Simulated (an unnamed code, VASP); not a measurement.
# PtS2: VASP beside the unnamed code

Aim: how closely do two programs agree when they are given the same cell, functional and k mesh? The cell is generated by rule, not measured, and may not be a known phase. The cell is taken from a series of runs on this material, whose earlier steps may have relaxed or scaled it; both programs get it as it stands.

Program: the unnamed code. Level of theory: plane waves, with VASP 6.6.1 beside it; zone-centre phonons at PBE. Results are calculated unless marked as measured.

The structure was built from a prototype and need not be the compound's stable phase.

### Step 1. The starting structure

The structure is orthorhombic, space group Pnnm (No. 58). The conventional cell has a = 5.333 Å, b = 5.544 Å, c = 3.709 Å, α = 90.00°, β = 90.00°, γ = 90.00°. Nearest to Pt lie 6 S at 2.41 to 2.44 Å. Nearest to S lie 3 Pt at 2.41 to 2.44 Å. Farther neighbours and most contacts between anions are not listed.

Coordinates:

```cif
data_structure
_symmetry_space_group_name_H-M 'Pnnm'
_symmetry_Int_Tables_number 58
_cell_length_a 5.3333
_cell_length_b 5.5444
_cell_length_c 3.7087
_cell_angle_alpha 90.000
_cell_angle_beta 90.000
_cell_angle_gamma 90.000
_cell_volume 109.67
loop_
_atom_site_label
_atom_site_type_symbol
_atom_site_symmetry_multiplicity
_atom_site_Wyckoff_symbol
_atom_site_fract_x
_atom_site_fract_y
_atom_site_fract_z
_atom_site_occupancy
Pt1 Pt 2 a 0.00000 0.00000 0.00000 1
S1 S 4 g 0.24384 0.37305 0.00000 1
```

### Step 2. VASP: zone-centre phonons, PBE

Second derivatives magnify differences that forces hide, and they need a tight electronic threshold.

Lines of VASP's logs that name or quote its potential files are left out.

File INCAR:

```
SYSTEM = PtS2
PREC = Accurate
ENCUT = 500
EDIFF = 1E-08
NELM = 120
ISMEAR = 1
SIGMA = 0.15
LREAL = .FALSE.
ALGO = Normal
GGA = PE
NBANDS = 28
LASPH = .TRUE.
LORBIT = 11
LWAVE = .FALSE.
LCHARG = .FALSE.
ISIF = 2
IBRION = 8
GGA_COMPAT = .FALSE.
KPAR = 2
```

File POSCAR:

```
PtS2
1.0
    5.3333011289      0.0000000000      0.0000000000
    0.0000000000      5.5443771572      0.0000000000
    0.0000000000      0.0000000000      3.7086894444
Pt S
2 4
Direct
    0.0000000000      0.0000000000      0.0000000000
    0.5000000000      0.5000000000      0.5000000000
    0.2438352919      0.3730517677      0.0000000000
    0.7561647081      0.6269482323      0.0000000000
    0.2561647081      0.8730517677      0.5000000000
    0.7438352919      0.1269482323      0.5000000000
```

File KPOINTS:

```
Automatic mesh
0
Gamma
6 6 8
0 0 0
```

Potentials, in the order of the species: Pt and S (PBE family, release 64).

On the command line:

```sh
> mpirun -np 2 vasp_std
```

Numbers of over 12 decimals in the logs are rounded to 6 here.

What it wrote:

```text
[banner, memory and clock lines left out]
running    2 mpi-ranks, on    1 nodes
 distrk:  each k-point on    1 cores,    2 groups
 distr:  one band on    1 cores,    1 groups

 POSCAR found type information on POSCAR PtS
 POSCAR found :  2 types and       6 ions
 LDA part: xc-table for (Slater+PW92), standard interpolation
 POSCAR, INCAR and KPOINTS ok, starting setup
 FFT: planning ... GRIDC
 FFT: planning ... GRID_SOFT
 FFT: planning ... GRID
 WAVECAR not read
 entering main loop
       N       E                     dE             d eps       ncg     rms          rms(c)
DAV:   1     0.248275682132E+03    0.24828E+03   -0.20279E+04  4520   0.137E+03
DAV:   2    -0.166090373471E+02   -0.26488E+03   -0.25765E+03  5524   0.269E+02
DAV:   3    -0.322610289584E+02   -0.15652E+02   -0.15172E+02  5300   0.645E+01
DAV:   4    -0.326132441092E+02   -0.35222E+00   -0.35106E+00  5460   0.106E+01
DAV:   5    -0.326198713437E+02   -0.66272E-02   -0.66256E-02  5268   0.147E+00    0.242E+01
DAV:   6    -0.305762789208E+02    0.20436E+01   -0.24632E+01  4724   0.358E+01    0.218E+01
DAV:   7    -0.295197733080E+02    0.10565E+01   -0.51030E+00  4644   0.173E+01    0.918E+00
DAV:   8    -0.295105272360E+02    0.92461E-02   -0.47666E-01  4860   0.334E+00    0.295E+00
DAV:   9    -0.294945019561E+02    0.16025E-01   -0.57613E-02  4984   0.184E+00    0.772E-01
DAV:  10    -0.294942373976E+02    0.26456E-03   -0.69715E-03  4888   0.463E-01    0.287E-01
DAV:  11    -0.294941996076E+02    0.37790E-04   -0.15443E-03  4936   0.248E-01    0.747E-02
DAV:  12    -0.294941877065E+02    0.11901E-04   -0.26080E-04  4804   0.122E-01    0.341E-02
DAV:  13    -0.294941912101E+02   -0.35036E-05   -0.11534E-05  5072   0.203E-02    0.188E-02
DAV:  14    -0.294941942821E+02   -0.30720E-05   -0.77490E-06  4696   0.170E-02    0.567E-03
DAV:  15    -0.294941937458E+02    0.53637E-06   -0.69927E-07  5376   0.448E-03    0.470E-03
DAV:  16    -0.294941936589E+02    0.86814E-07   -0.41404E-08  4956   0.112E-03    0.196E-03
DAV:  17    -0.294941936543E+02    0.46271E-08   -0.33771E-08  4140   0.101E-03
   1 F= -.29494194E+02 E0= -.29494358E+02  d E =0.493489E-03
 Linear response reoptimize wavefunctions to high precision
DAV:   1    -0.294941936612E+02   -0.69012E-08   -0.33308E-09  2952   0.339E-04
DAV:   2    -0.294941936613E+02   -0.42746E-10   -0.45115E-10  2400   0.119E-04
 Linear response DOF=           6
 Linear response progress:
  Degree of freedom:   1/  6
       N       E                     dE             d eps       ncg     rms          rms(c)
RMM:   1    -0.271744282996E+00   -0.27174E+00   -0.28281E-01  9780   0.284E+00
RMM:   2    -0.261108918955E+00    0.10635E-01   -0.95585E-03  8414   0.508E-01    0.235E-01
RMM:   3    -0.260836154756E+00    0.27276E-03   -0.99263E-04  8842   0.144E-01    0.141E-01
RMM:   4    -0.261039190548E+00   -0.20304E-03   -0.39173E-04  8859   0.860E-02    0.672E-02
RMM:   5    -0.261297237713E+00   -0.25805E-03   -0.77412E-05  8961   0.400E-02    0.214E-02
RMM:   6    -0.261353795516E+00   -0.56558E-04   -0.18690E-05  8751   0.197E-02    0.392E-03
RMM:   7    -0.261354510666E+00   -0.71515E-06    0.58331E-08  9103   0.392E-03    0.214E-03
RMM:   8    -0.261345275268E+00    0.92354E-05   -0.60400E-07  9084   0.161E-03    0.124E-03
RMM:   9    -0.261337611426E+00    0.76638E-05    0.63871E-08  9023   0.763E-04    0.550E-04
RMM:  10    -0.261333778121E+00    0.38333E-05   -0.30849E-08  9026   0.475E-04    0.102E-04
RMM:  11    -0.261333657387E+00    0.12073E-06   -0.11331E-07  9356   0.128E-04    0.543E-05
RMM:  12    -0.261333481228E+00    0.17616E-06    0.68142E-09  9183   0.566E-05    0.255E-05
RMM:  13    -0.261333335873E+00    0.14536E-06   -0.12685E-08  9247   0.332E-05    0.131E-05
RMM:  14    -0.261333415743E+00   -0.79870E-07   -0.20093E-10  9310   0.161E-05    0.315E-06
RMM:  15    -0.261333434042E+00   -0.18299E-07    0.31367E-10  9533   0.730E-06    0.121E-06
RMM:  16    -0.261333435310E+00   -0.12678E-08   -0.27986E-09  7808   0.359E-06    0.609E-07
 first order change of Fermi-energy  -0.24620E-03
 force on displaced ion       1 direction 1 : -11.982   2.407   0.000
 Linear response progress:
  Degree of freedom:   2/  6
       N       E                     dE             d eps       ncg     rms          rms(c)
RMM:   1    -0.270324621617E+00   -0.27032E+00   -0.27608E-01  9757   0.284E+00
RMM:   2    -0.261029053076E+00    0.92956E-02   -0.95169E-03  8426   0.500E-01    0.252E-01
RMM:   3    -0.260747271672E+00    0.28178E-03   -0.12603E-03  8909   0.150E-01    0.151E-01
RMM:   4    -0.260860507028E+00   -0.11324E-03   -0.27109E-04  8889   0.733E-02    0.847E-02
RMM:   5    -0.261178886663E+00   -0.31838E-03   -0.10579E-04  8924   0.489E-02    0.198E-02
RMM:   6    -0.261219935787E+00   -0.41049E-04   -0.11050E-05  8899   0.157E-02    0.563E-03
RMM:   7    -0.261215991561E+00    0.39442E-05   -0.11774E-06  9105   0.497E-03    0.181E-03
RMM:   8    -0.261203070466E+00    0.12921E-04   -0.23086E-07  9115   0.189E-03    0.770E-04
RMM:   9    -0.261197421867E+00    0.56486E-05   -0.15205E-08  9063   0.718E-04    0.334E-04
RMM:  10    -0.261195327709E+00    0.20942E-05   -0.50013E-08  9118   0.342E-04    0.128E-04
RMM:  11    -0.261194794312E+00    0.53340E-06   -0.32182E-07  9182   0.185E-04    0.421E-05
RMM:  12    -0.261194713104E+00    0.81208E-07   -0.13844E-07  9353   0.599E-05    0.255E-05
RMM:  13    -0.261194740030E+00   -0.26926E-07   -0.35395E-08  8937   0.346E-05    0.144E-05
RMM:  14    -0.261194853418E+00   -0.11339E-06   -0.29602E-08  9077   0.248E-05    0.370E-06
RMM:  15    -0.261194877875E+00   -0.24457E-07   -0.89659E-09  9606   0.984E-06    0.180E-06
RMM:  16    -0.261194874586E+00    0.32895E-08   -0.69827E-09  8005   0.483E-06    0.979E-07
 first order change of Fermi-energy  -0.43347E-03
 force on displaced ion       1 direction 2 :   2.410  -8.828   0.000
 Linear response progress:
  Degree of freedom:   3/  6
       N       E                     dE             d eps       ncg     rms          rms(c)
RMM:   1    -0.258527309383E+00   -0.25853E+00   -0.27513E-01  9766   0.280E+00
RMM:   2    -0.248123516875E+00    0.10404E-01   -0.91813E-03  8421   0.476E-01    0.215E-01
RMM:   3    -0.247960951347E+00    0.16257E-03   -0.45278E-04  8667   0.107E-01    0.136E-01
RMM:   4    -0.248395573730E+00   -0.43462E-03   -0.58545E-04  8736   0.110E-01    0.237E-02
RMM:   5    -0.248401452374E+00   -0.58786E-05   -0.46853E-05  8601   0.336E-02    0.116E-02
RMM:   6    -0.248440069991E+00   -0.38618E-04   -0.13509E-06  9054   0.707E-03    0.210E-03
RMM:   7    -0.248433843346E+00    0.62266E-05   -0.26546E-07  9017   0.210E-03    0.128E-03
RMM:   8    -0.248421100951E+00    0.12742E-04    0.19538E-08  9003   0.119E-03    0.584E-04
RMM:   9    -0.248418847498E+00    0.22535E-05   -0.38846E-08  8881   0.671E-04    0.234E-04
RMM:  10    -0.248416700992E+00    0.21465E-05    0.71066E-08  9031   0.470E-04    0.145E-04
RMM:  11    -0.248416338705E+00    0.36229E-06    0.93617E-08  8690   0.253E-04    0.263E-05
RMM:  12    -0.248416408609E+00   -0.69904E-07   -0.23801E-07  9435   0.604E-05    0.960E-06
RMM:  13    -0.248416439021E+00   -0.30412E-07   -0.29445E-09  9090   0.189E-05    0.467E-06
RMM:  14    -0.248416460296E+00   -0.21275E-07   -0.76885E-09  9282   0.119E-05    0.229E-06
RMM:  15    -0.248416464221E+00   -0.39250E-08    0.16149E-09  8473   0.564E-06    0.529E-07
 first order change of Fermi-energy  -0.49757E-04
 force on displaced ion       1 direction 3 :   0.000   0.000 -16.048
 Linear response progress:
  Degree of freedom:   4/  6
       N       E                     dE             d eps       ncg     rms          rms(c)
RMM:   1    -0.116105936799E+00   -0.11611E+00    0.12217E-02 13171   0.170E+00
RMM:   2    -0.112627919317E+00    0.34780E-02   -0.32637E-03  8642   0.276E-01    0.202E-01
RMM:   3    -0.112613962379E+00    0.13957E-04   -0.98293E-04  8885   0.105E-01    0.139E-01
RMM:   4    -0.112578588561E+00    0.35374E-04   -0.14815E-04  8908   0.580E-02    0.717E-02
RMM:   5    -0.112659774074E+00   -0.81186E-04   -0.72507E-05  8898   0.305E-02    0.257E-02
RMM:   6    -0.112682174965E+00   -0.22401E-04   -0.28896E-05  8997   0.112E-02    0.579E-03
RMM:   7    -0.112675972662E+00    0.62023E-05    0.10157E-05  9030   0.399E-03    0.308E-03
RMM:   8    -0.112675631035E+00    0.34163E-06    0.34241E-06  9000   0.240E-03    0.978E-04
RMM:   9    -0.112676389517E+00   -0.75848E-06    0.44776E-07  9215   0.645E-04    0.449E-04
RMM:  10    -0.112676970165E+00   -0.58065E-06   -0.59166E-07  9163   0.356E-04    0.142E-04
RMM:  11    -0.112676942073E+00    0.28092E-07   -0.19915E-07  9414   0.117E-04    0.651E-05
RMM:  12    -0.112676949898E+00   -0.78249E-08    0.23811E-08  9135   0.732E-05    0.140E-05
 first order change of Fermi-energy  -0.19282E+00
 force on displaced ion       3 direction 1 :  -7.938  -3.060   0.000
 Linear response progress:
  Degree of freedom:   5/  6
       N       E                     dE             d eps       ncg     rms          rms(c)
RMM:   1    -0.116919279357E+00   -0.11692E+00    0.10816E-02 13146   0.169E+00
RMM:   2    -0.113551450362E+00    0.33678E-02   -0.30758E-03  8663   0.274E-01    0.186E-01
RMM:   3    -0.113489435049E+00    0.62015E-04   -0.11224E-04  8930   0.903E-02    0.131E-01
RMM:   4    -0.113519737435E+00   -0.30302E-04   -0.13546E-04  8900   0.514E-02    0.671E-02
RMM:   5    -0.113584259205E+00   -0.64522E-04    0.41958E-05  8875   0.305E-02    0.217E-02
RMM:   6    -0.113611517827E+00   -0.27259E-04    0.46423E-06  9000   0.110E-02    0.555E-03
RMM:   7    -0.113615877356E+00   -0.43595E-05   -0.87561E-06  9061   0.366E-03    0.261E-03
RMM:   8    -0.113617033707E+00   -0.11564E-05   -0.51735E-06  8994   0.213E-03    0.900E-04
RMM:   9    -0.113617235041E+00   -0.20133E-06   -0.10839E-06  9148   0.629E-04    0.435E-04
RMM:  10    -0.113617520076E+00   -0.28504E-06    0.24011E-07  9093   0.368E-04    0.127E-04
RMM:  11    -0.113617641321E+00   -0.12125E-06   -0.12706E-07  9378   0.125E-04    0.583E-05
RMM:  12    -0.113617671582E+00   -0.30260E-07   -0.15531E-07  8837   0.724E-05    0.155E-05
RMM:  13    -0.113617698926E+00   -0.27344E-07   -0.10448E-07  9479   0.280E-05    0.863E-06
RMM:  14    -0.113617734332E+00   -0.35407E-07   -0.50484E-08  9108   0.146E-05    0.335E-06
RMM:  15    -0.113617735079E+00   -0.74698E-09   -0.48316E-08  9343   0.729E-06    0.129E-06
 first order change of Fermi-energy   0.24727E+00
 force on displaced ion       3 direction 2 :  -3.079  -7.968   0.000
 Linear response progress:
  Degree of freedom:   6/  6
       N       E                     dE             d eps       ncg     rms          rms(c)
RMM:   1    -0.104355606292E+00   -0.10436E+00    0.19888E-02 19140   0.171E+00
RMM:   2    -0.101401753408E+00    0.29539E-02   -0.29731E-03 12703   0.266E-01    0.154E-01
RMM:   3    -0.101445544225E+00   -0.43791E-04   -0.10272E-04 13222   0.491E-02    0.866E-02
RMM:   4    -0.101563406167E+00   -0.11786E-03   -0.41260E-05 13203   0.296E-02    0.887E-03
RMM:   5    -0.101540673959E+00    0.22732E-04   -0.17438E-06 13484   0.673E-03    0.325E-03
RMM:   6    -0.101532305470E+00    0.83685E-05   -0.10968E-07 13609   0.218E-03    0.119E-03
RMM:   7    -0.101535183445E+00   -0.28780E-05    0.22172E-07 13300   0.797E-04    0.617E-04
RMM:   8    -0.101536658291E+00   -0.14748E-05   -0.17172E-07 13312   0.459E-04    0.173E-04
RMM:   9    -0.101536275191E+00    0.38310E-06   -0.21907E-08 13716   0.112E-04    0.770E-05
RMM:  10    -0.101536085676E+00    0.18952E-06   -0.41406E-08 13453   0.621E-05    0.313E-05
RMM:  11    -0.101536078203E+00    0.74723E-08   -0.59368E-08 13575   0.369E-05    0.741E-06
 first order change of Fermi-energy   0.12235E-03
 force on displaced ion       3 direction 3 :   0.002  -0.006  -9.632
 Linear response finished
```

[end of part 1 of 2]

[Lines on the potential files, build, host, timing and source positions are cut from VASP's logs without a mark.]

[Logs are printed without paths, hosts, clocks, repeated set-up lines and the standing remarks that a program may print on its own settings, such as how far it seeks lower states.]

[Hosts, paths, dates, database ids (printed as entryN), source tags and the programs' standing remarks are cut or masked in the printed files.]
